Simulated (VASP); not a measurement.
These are HSE06 screened hybrid, VASP's PBE PAW potentials (set 64) (plane waves; VASP 6.6.1) values and carry that method's errors.

VASP ran on this input.

### KPOINTS
```
Automatic mesh
0
Gamma
1 1 1
0 0 0
```

**INCAR**
```
SYSTEM  =  Sn24O47
PREC  =  Normal; ENCUT  =  400; LREAL  =  Auto
LASPH  =  T; ISYM  =  0; NELECT  =  379.0
EDIFF  =  1E-5; NELM  =  50; NELMIN  =  4
ALGO  =  Normal; LMAXMIX  =  4
ISMEAR  =  0; SIGMA  =  0.05
GGA  =  PE; LHFCALC  =  T; AEXX  =  0.25
HFSCREEN  =  0.2; PRECFOCK  =  Fast
ISPIN  =  2; NUPDOWN  =  1
ISIF  =  0
LWAVE  =  F; LCHARG  =  F; LORBIT  =  10
```

### POSCAR
```
Sn24O47
1
    9.6469147714     0.0000000000     0.0000000000
    0.0000000000     9.6469147714     0.0000000000
    0.0000000000     0.0000000000     9.7206010372
Sn O
24 47
Direct
  0.2495339724   0.2498953551   0.1666090694
  0.0010153016   0.9988893482   0.0002710383
  0.2485516492   0.2479617808   0.5001872907
  0.9977906106   0.0019646984   0.3323700112
  0.2496775084   0.2500303675   0.8337454723
  0.9978632673   0.0021098451   0.6681380592
  0.2503443758   0.7495868757   0.1666035088
  0.9993768582   0.5003948606   0.0001247233
  0.2427796496   0.7570305626   0.5003187922
  0.9996550004   0.4987093499   0.3338162045
  0.2503493687   0.7494592069   0.8339403589
  0.9997714243   0.4986903821   0.6664784085
  0.7495634655   0.2501548353   0.1666622946
  0.4994362040   0.0004308466   0.0000823804
  0.7502025838   0.2496957383   0.5001698146
  0.5011694054   0.0001228811   0.3338302026
  0.7496143634   0.2503250676   0.8337406315
  0.5011616448   0.0001604946   0.6664682724
  0.7498852144   0.7503220717   0.1666001744
  0.5007938950   0.4990299040   0.0001316051
  0.7518612770   0.7513255800   0.5002336284
  0.4998649776   0.5000243291   0.3328228984
  0.7499448189   0.7502139460   0.8337938125
  0.4997921601   0.5001025278   0.6674075072
  0.0969175443   0.4030340804   0.1668170561
  0.4014585452   0.0957320763   0.1682406187
  0.3479955701   0.3461431688   0.0002137080
  0.1532000540   0.1523337343   0.0002579966
  0.0960997379   0.4012994034   0.5000902534
  0.4013481863   0.0951091989   0.5001965920
  0.3453843926   0.3483201644   0.3351386259
  0.1527580241   0.1523170597   0.3331116277
  0.0968647919   0.4029332876   0.8335743449
  0.4014700789   0.0958210255   0.8320762928
  0.3453570757   0.3484773029   0.6651784724
  0.1528501060   0.1524759560   0.6673597918
  0.0978284638   0.9019882421   0.1687201456
  0.4028789145   0.5968575535   0.1657433749
  0.3468998112   0.8471501105   0.0002646202
  0.1528081865   0.6528104002   0.0002749237
  0.0943562502   0.9054339236   0.5002779026
  0.3515549818   0.8411646707   0.3362248744
  0.1586188614   0.6483180269   0.3362172673
  0.0978065031   0.9019737680   0.8317772069
  0.4031135261   0.5970110098   0.8345789901
  0.3516757555   0.8410717339   0.6643400387
  0.1588762490   0.6480269680   0.6643919320
  0.5963190337   0.4034950590   0.1684483645
  0.9025675415   0.0973798815   0.1658351871
  0.8454147636   0.3487174044   0.0002149638
  0.6511998875   0.1543244832   0.0001676946
  0.5959777848   0.4041339113   0.5001401586
  0.9024704371   0.0974762632   0.5001704159
  0.8460178200   0.3473131843   0.3337590323
  0.6525772223   0.1537033327   0.3338258079
  0.5962094517   0.4034739010   0.8318487423
  0.9025381768   0.0973810463   0.8347310015
  0.8461671368   0.3472907097   0.6666138219
  0.6526008409   0.1537441806   0.6666122634
  0.5967297718   0.9028991205   0.1667513900
  0.9040360582   0.5984329838   0.1682161749
  0.8474467227   0.8467905477   0.0002787015
  0.6538098438   0.6517427865   0.0002033727
  0.5984502882   0.9036811179   0.5001705262
  0.9048218074   0.5986355088   0.5001725713
  0.8473713321   0.8472018651   0.3331007160
  0.6514564627   0.6546042633   0.3351241993
  0.5967715252   0.9028642127   0.8335896711
  0.9042224380   0.5984768327   0.8321068518
  0.8473630171   0.8471885889   0.6673658518
  0.6515840292   0.6544780947   0.6652447036
```

POTCAR, in this order: Sn O (PBE.64 set). Program: vasp_gam. Read from the step before: WAVECAR. The INCAR's line for the spin-polarised start is left out here.

Output

OSZICAR:
```
       N       E                     dE             d eps       ncg     rms          rms(c)
DAV:   1    -0.555228022568E+03   -0.55523E+03   -0.15030E+01   928   0.975E+00    0.446E+00
DAV:   2    -0.555350289799E+03   -0.12227E+00   -0.69485E-01  1024   0.157E+00    0.301E+00
DAV:   3    -0.555263464630E+03    0.86825E-01   -0.83831E-02  1040   0.521E-01    0.175E+00
DAV:   4    -0.555242565206E+03    0.20899E-01   -0.24763E-02  1080   0.263E-01    0.101E+00
DAV:   5    -0.555235037866E+03    0.75273E-02   -0.43785E-03  1008   0.149E-01    0.561E-01
DAV:   6    -0.555232457876E+03    0.25800E-02   -0.18127E-03  1032   0.103E-01    0.303E-01
DAV:   7    -0.555231641473E+03    0.81640E-03   -0.49655E-04  1040   0.546E-02    0.167E-01
DAV:   8    -0.555231376403E+03    0.26507E-03   -0.14724E-04  1064   0.276E-02    0.940E-02
DAV:   9    -0.555231295053E+03    0.81350E-04   -0.42697E-05   832   0.146E-02    0.541E-02
DAV:  10    -0.555231271657E+03    0.23395E-04   -0.15348E-05   592   0.101E-02    0.308E-02
DAV:  11    -0.555231266279E+03    0.53788E-05   -0.61179E-06   528   0.613E-03
   1 F= -.55523127E+03 E0= -.55523127E+03  d E =-.316286E-16  mag=     1.0000
```

File OUTCAR:
```
------------------------ aborting loop because EDIFF is reached ----------------------------------------
  volume of cell :      904.63
      direct lattice vectors                 reciprocal lattice vectors
     9.646914771  0.000000000  0.000000000     0.103660084  0.000000000  0.000000000
     0.000000000  9.646914771  0.000000000     0.000000000  0.103660084  0.000000000
     0.000000000  0.000000000  9.720601037     0.000000000  0.000000000  0.102874297
 POSITION                                       TOTAL-FORCE (eV/Angst)
 -----------------------------------------------------------------------------------
      2.40723      2.41072      1.61954         0.018552      0.003661      0.030677
      0.00979      9.63620      0.00263        -0.015139      0.010770     -0.003527
      2.39776      2.39207      4.86212         0.026029      0.039293     -0.012168
      9.62560      0.01895      3.23084         0.005187      0.003450     -0.000159
      2.40862      2.41202      8.10451         0.014541     -0.002730     -0.007326
      9.62630      0.02035      6.49470        -0.010286     -0.003221      0.005993
      2.41505      7.23120      1.61949         0.038066     -0.050762     -0.022833
      9.64090      4.82727      0.00121         0.029795      0.006999      0.002740
      2.34207      7.30301      4.86340        -0.208073      0.209387     -0.010388
      9.64359      4.81101      3.24489         0.016648     -0.011689     -0.019295
      2.41510      7.22997      8.10640         0.036638     -0.032176      0.029173
      9.64471      4.81082      6.47857         0.006991     -0.013061      0.010551
      7.23097      2.41322      1.62006        -0.021915      0.025926      0.012580
      4.81802      0.00416      0.00080        -0.002249     -0.012688      0.003366
      7.23714      2.40879      4.86195        -0.033434      0.030806      0.005195
      4.83474      0.00119      3.24503         0.015103     -0.008876     -0.018500
      7.23147      2.41486      8.10446        -0.018238      0.007423     -0.016228
      4.83466      0.00155      6.47847         0.018994     -0.011829      0.021629
      7.23408      7.23829      1.61945        -0.003567     -0.017218      0.023143
      4.83112      4.81410      0.00128        -0.039293      0.039460      0.010713
      7.25314      7.24797      4.86257        -0.038086     -0.025905     -0.006881
      4.82215      4.82369      3.23524         0.129038     -0.124671     -0.145270
      7.23465      7.23725      8.10498        -0.009012     -0.005662     -0.012756
      4.82145      4.82445      6.48760         0.149640     -0.131813      0.133025
      0.93496      3.88804      1.62156        -0.082942      0.069939     -0.025333
      3.87284      0.92352      1.63540         0.095342     -0.068579     -0.031023
      3.35708      3.33921      0.00208        -0.084713     -0.083400     -0.004277
      1.47791      1.46955      0.00251         0.062156      0.065590     -0.011873
      0.92707      3.87130      4.86118        -0.080244      0.086801      0.007769
      3.87177      0.91751      4.86221         0.087791     -0.079476     -0.001449
      3.33189      3.36021      3.25775        -0.095004     -0.126064     -0.005102
      1.47364      1.46939      3.23805         0.049349      0.073623      0.026986
      0.93445      3.88706      8.10284        -0.077507      0.072908      0.023529
      3.87295      0.92438      8.08828         0.097216     -0.073663      0.031520
      3.33163      3.36173      6.46593        -0.098416     -0.133164      0.010186
      1.47453      1.47092      6.48714         0.039040      0.062789     -0.027963
      0.94374      8.70140      1.64006        -0.085341      0.084611     -0.022034
      3.88654      5.75783      1.61113         0.074504     -0.066966     -0.010549
      3.34651      8.17238      0.00257        -0.082235     -0.074823     -0.006210
      1.47413      6.29761      0.00267         0.072298      0.085175     -0.004008
      0.91025      8.73464      4.86300        -0.017471      0.018524      0.004492
      3.39142      8.11464      3.26831        -0.154996     -0.031887      0.053309
      1.53018      6.25427      3.26823         0.035209      0.155784      0.050985
      0.94353      8.70126      8.08537        -0.079335      0.081238      0.022199
      3.88880      5.75931      8.11261         0.060866     -0.071328      0.021404
      3.39259      8.11375      6.45778        -0.162986     -0.027474     -0.054953
      1.53267      6.25146      6.45829         0.027173      0.165142     -0.060495
      5.75264      3.89248      1.63742        -0.063978      0.063244     -0.045239
      8.70699      0.93942      1.61202         0.070674     -0.074348     -0.019889
      8.15564      3.36405      0.00209        -0.071005     -0.086713     -0.001081
      6.28207      1.48876      0.00163         0.085247      0.074443      0.000496
      5.74935      3.89865      4.86166         0.024687     -0.033687      0.001994
      8.70606      0.94035      4.86196         0.059126     -0.060059      0.010716
      8.16146      3.35050      3.24434        -0.050480     -0.071722      0.004294
      6.29536      1.48276      3.24499         0.072306      0.054647      0.001843
      5.75158      3.89228      8.08607        -0.057496      0.062933      0.044191
      8.70671      0.93943      8.11409         0.074760     -0.072815      0.011297
      8.16290      3.35028      6.47989        -0.057917     -0.073045     -0.004488
      6.29558      1.48316      6.47987         0.075251      0.057160     -0.005349
      5.75660      8.71019      1.62092        -0.065667      0.077850     -0.020242
      8.72116      5.77303      1.63516         0.075635     -0.098878     -0.027533
      8.17525      8.16892      0.00271        -0.064154     -0.065739     -0.008887
      6.30725      6.28731      0.00198         0.082004      0.088999     -0.003231
      5.77320      8.71773      4.86196        -0.083237      0.079953      0.002088
      8.72874      5.77499      4.86198         0.079426     -0.094223      0.003479
      8.17452      8.17288      3.23794        -0.073418     -0.054252      0.027465
      6.28454      6.31491      3.25761         0.125014      0.088349     -0.003682
      5.75700      8.70985      8.10299        -0.068573      0.078875      0.018591
      8.72296      5.77345      8.08858         0.066809     -0.097969      0.029626
      8.17444      8.17276      6.48720        -0.064619     -0.045111     -0.027175
      6.28578      6.31369      6.46658         0.123922      0.091932      0.010153
 -----------------------------------------------------------------------------------
    total drift:                                0.005935      0.046320     -0.069479
  FREE ENERGIE OF THE ION-ELECTRON SYSTEM (eV)
  ---------------------------------------------------
  free  energy   TOTEN  =      -555.2312662787 eV

  energy  without entropy=     -555.2312662787  energy(sigma->0) =     -555.23126628

  exchange ACFDT corr.  =         0.00000000  see jH, gK, PRB 81, 115126

 total charge

# of ion       s       p       d       tot
------------------------------------------
    1        1.074   1.647   0.734   3.455
    2        1.078   1.636   0.728   3.442
    3        1.073   1.664   0.748   3.485
    4        1.075   1.664   0.749   3.488
    5        1.074   1.647   0.734   3.455
    6        1.075   1.663   0.748   3.485
    7        1.075   1.642   0.730   3.447
    8        1.074   1.643   0.733   3.449
    9        1.115   1.643   0.680   3.437
   10        1.075   1.651   0.739   3.464
   11        1.075   1.642   0.730   3.447
   12        1.075   1.651   0.739   3.464
   13        1.074   1.649   0.738   3.462
   14        1.074   1.643   0.733   3.450
   15        1.073   1.661   0.744   3.478
   16        1.075   1.651   0.739   3.464
   17        1.074   1.649   0.738   3.461
...
```
(Selected blocks of OUTCAR.)

The cell is charged, with a uniform compensating background. The supercell is sampled at Γ alone, which is coarse: total energies, pressure and levels can be off, energies of defects by several tenths of an eV. The run has a spin-polarised start.

The cell is a supercell of rutile SnO2 (cassiterite) with one oxygen atom removed, charge -1. The cell's shape comes from a PBE relaxation.
